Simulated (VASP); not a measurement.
Output of a VASP run:

OSZICAR:
```
       N       E                     dE             d eps       ncg     rms          rms(c)
DAV:   1     0.261230706129E+03    0.26123E+03   -0.89735E+03  1280   0.160E+03
DAV:   2     0.417876229589E+02   -0.21944E+03   -0.19785E+03  1552   0.344E+02
DAV:   3    -0.254215128115E+02   -0.67209E+02   -0.65190E+02  1728   0.173E+02
DAV:   4    -0.316637868290E+02   -0.62423E+01   -0.61993E+01  2064   0.533E+01
DAV:   5    -0.320819465805E+02   -0.41816E+00   -0.41777E+00  2136   0.162E+01    0.280E+01
DAV:   6    -0.304342148341E+02    0.16477E+01   -0.78988E+01  1784   0.579E+01    0.312E+01
DAV:   7    -0.286066818178E+02    0.18275E+01   -0.14711E+02  2048   0.133E+02    0.195E+01
DAV:   8    -0.283560694821E+02    0.25061E+00   -0.62366E+00  1792   0.240E+01    0.139E+01
DAV:   9    -0.267846360816E+02    0.15714E+01   -0.52410E+00  1792   0.203E+01    0.292E+00
DAV:  10    -0.266975237967E+02    0.87112E-01   -0.57445E-01  2392   0.674E+00    0.173E+00
DAV:  11    -0.266604498616E+02    0.37074E-01   -0.54987E-02  1880   0.233E+00    0.142E+00
DAV:  12    -0.266272526472E+02    0.33197E-01   -0.52751E-02  2016   0.212E+00    0.989E-01
DAV:  13    -0.266030975763E+02    0.24155E-01   -0.21324E-01  1600   0.502E+00    0.498E-01
DAV:  14    -0.266034838115E+02   -0.38624E-03   -0.15801E-02  2368   0.988E-01    0.179E-01
DAV:  15    -0.266037652877E+02   -0.28148E-03   -0.13041E-03  1832   0.288E-01    0.148E-01
DAV:  16    -0.266034933065E+02    0.27198E-03   -0.79129E-04  2040   0.314E-01    0.639E-02
DAV:  17    -0.266034376833E+02    0.55623E-04   -0.18179E-04  1840   0.132E-01    0.299E-02
DAV:  18    -0.266034208147E+02    0.16869E-04   -0.40230E-04  1672   0.215E-01    0.267E-02
DAV:  19    -0.266034124632E+02    0.83515E-05   -0.12197E-04  1776   0.123E-01    0.106E-02
DAV:  20    -0.266034126191E+02   -0.15588E-06   -0.48917E-06  1960   0.177E-02
   1 F= -.26603413E+02 E0= -.26603413E+02  d E =-.662936E-14  mag=    -0.0000    -0.0000    -0.0000
```

OUTCAR:
```
------------------------ aborting loop because EDIFF is reached ----------------------------------------
  FORCE on cell =-STRESS in cart. coord.  units (eV):
  Direction    XX          YY          ZZ          XY          YZ          ZX
  --------------------------------------------------------------------------------------
  Total       -1.7951232     -1.7951232     -1.7951232      0.0000000      0.0000000      0.0000000
  in kB      -69.6559554    -69.6559554    -69.6559554      0.0000000      0.0000000      0.0000000
  external PRESSURE =     -69.6559554 kB  Pullay stress =       0.0000000 kB
  volume of cell :       41.29
      direct lattice vectors                 reciprocal lattice vectors
     0.000000000  2.743293000  2.743293000    -0.182262704  0.182262704  0.182262704
     2.743293000  0.000000000  2.743293000     0.182262704 -0.182262704  0.182262704
     2.743293000  2.743293000  0.000000000     0.182262704  0.182262704 -0.182262704
 POSITION                                       TOTAL-FORCE (eV/Angst)
 -----------------------------------------------------------------------------------
      0.00000      0.00000      0.00000         0.000000     -0.000000      0.000000
      1.37165      1.37165      1.37165        -0.000000     -0.000000     -0.000000
      4.11494      4.11494      4.11494         0.000000      0.000000      0.000000
 -----------------------------------------------------------------------------------
    total drift:                                0.000000      0.000000      0.000000
  FREE ENERGIE OF THE ION-ELECTRON SYSTEM (eV)
  ---------------------------------------------------
  free  energy   TOTEN  =       -26.6034126191 eV

  energy  without entropy=      -26.6034126191  energy(sigma->0) =      -26.60341262

 total charge

# of ion       s       p       d       f       tot
--------------------------------------------------
    1        2.000   5.807   0.841   0.943   9.591
    2        1.600   3.437   0.000   0.000   5.038
    3        1.600   3.437   0.000   0.000   5.038
--------------------------------------------------
tot          5.201  12.682   0.841   0.943  19.667

 magnetization (x)

# of ion       s       p       d       f       tot
--------------------------------------------------
    1       -0.000   0.000   0.000   0.000  -0.000
    2        0.000   0.000   0.000   0.000   0.000
    3       -0.000   0.000   0.000   0.000  -0.000
--------------------------------------------------
tot          0.000   0.000   0.000   0.000   0.000

 magnetization (y)

# of ion       s       p       d       f       tot
--------------------------------------------------
    1       -0.000  -0.000   0.000   0.000  -0.000
    2        0.000   0.000   0.000   0.000   0.000
    3       -0.000   0.000   0.000   0.000  -0.000
--------------------------------------------------
tot         -0.000  -0.000   0.000   0.000  -0.000

 magnetization (z)

# of ion       s       p       d       f       tot
--------------------------------------------------
    1       -0.000   0.000   0.000  -0.000  -0.000
    2       -0.000   0.000   0.000   0.000  -0.000
    3       -0.000   0.000   0.000   0.000  -0.000
--------------------------------------------------
tot         -0.000   0.000   0.000  -0.000  -0.000

 Ion:    1  E_soc:     -0.6676498

 Ion:    2  E_soc:     -0.0006689

 Ion:    3  E_soc:     -0.0006689
```
(Selected blocks of OUTCAR.)

**POSCAR**
```
CeO2
1
    0.0000000000     2.7432930000     2.7432930000
    2.7432930000     0.0000000000     2.7432930000
    2.7432930000     2.7432930000     0.0000000000
Ce O
1 2
Direct
  0.0000000000   0.0000000000   0.0000000000
  0.2500000000   0.2500000000   0.2500000000
  0.7500000000   0.7500000000   0.7500000000
```

**Question.** Reconstruct the remaining input files.

**Answer.** Several could match; the one computed here: the input of the run itself, PBE GGA with spin-orbit coupling, plane waves, VASP's PBE PAW potentials (set 64).

### INCAR
```
# general
SYSTEM         =  CeO2
PREC           =  Accurate
ENCUT          =  400
LREAL          =  .FALSE.
LASPH          =  .TRUE.

# electronic loop
EDIFF          =  1E-6
NELM           =  100
ALGO           =  Normal
LMAXMIX        =  6

# smearing
ISMEAR         =  -1
SIGMA          =  0.01

# functional
GGA            =  PE
GGA_COMPAT     =  .FALSE.

# spin
MAGMOM         =  9*0.0
LSORBIT        =  .TRUE.
LNONCOLLINEAR  =  .TRUE.

# ions
ISIF           =  2

# output
LWAVE          =  .FALSE.
LCHARG         =  .FALSE.
LORBIT         =  11
```

**KPOINTS**
```
K-points
0
G
 7 7 7
```

POTCAR, in this order: Ce O (PBE.64 set). Program: vasp_ncl.

At this cut-off the stress carries a Pulay error, which pulls relaxed volumes low.

The structure comes from a computed database's CeO2 entry; how it stands against other phases isn't given here. The cell was not relaxed at this level. The run is one of a series of settings (GGA_COMPAT = .FALSE., LNONCOLLINEAR = .TRUE., LSORBIT = .TRUE., MAGMOM = 0.0 0.0 0.0 0.0 0.0 0.0 0.0 0.0 0.0, program vasp_ncl against the base run), some of them coarse on purpose.
